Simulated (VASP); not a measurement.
A cell of MgB$_{2}$ (AlB2 type) near equilibrium:

```
MgB2
1.0
    1.54107    -2.66921     0.00000
    1.54107     2.66921     0.00000
    0.00000     0.00000     3.50313
Mg B
1 2
Cartesian
  3.08213   0.00000   0.00000
  1.54107   0.88974   1.75156
  1.54107  -0.88974   1.75156
```

These are PBE GGA, VASP's PBE PAW potentials (set 64) (plane waves; VASP) values and carry that method's errors.

| run | ΔE (meV/atom) | σxx | σyy | σzz | largest shear component, with its sign (GPa) | largest force (eV/Å) |
|---|---|---|---|---|---|---|
| as it is | 0.0 | -0.27 | -0.27 | -0.05 | 0.00 | 0.000 |
| after one change | 5.1 | -1.93 | -6.94 | -3.91 | 0.00 | 0.005 |
Stress is in GPa, positive when the cell is compressed.

Problem. What was changed between the two runs?
A) biaxial strain of +1.5 % in the yz plane with the ions relaxed
B) biaxial strain of -4.0 % in the xy plane
C) isotropic strain of +0.5 %
D) isotropic strain of -1.0 %

Solution. A, biaxial strain of +1.5 % in the yz plane with the ions relaxed

The compound is MgB2 in the AlB2 type structure.
